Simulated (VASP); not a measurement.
A 63-atom supercell of SiC (zinc blende) holds Cr on the Si site with a neighbouring C vacancy in charge state +0. It is relaxed twice, once without spin polarisation (moment 0) and once spin-polarised with the total moment held at 2 μB. All values below come from PBE GGA, VASP's PBE PAW potentials (set 64) (plane waves; VASP). Run with PREC = Normal, LREAL = Auto, ISYM = 0, EDIFF = 1E-5, 400 eV cut-off, 1×1×1 Γ-centred mesh, Gaussian smearing of 0.050 eV, potentials Si C Cr_pv.

The supercell is sampled at Γ alone, which is coarse: total energies, pressure and levels can be off, energies of defects by several tenths of an eV.

### Question
Which spin state lies lower, and by how much?

### Answer
The state with 2 μB lies lower, by 0.95 eV.

The cell is a supercell with a defect, built from SiC (zinc blende). The run with moment 0 is not spin-polarised, so an open-shell state with zero total moment was not tried.
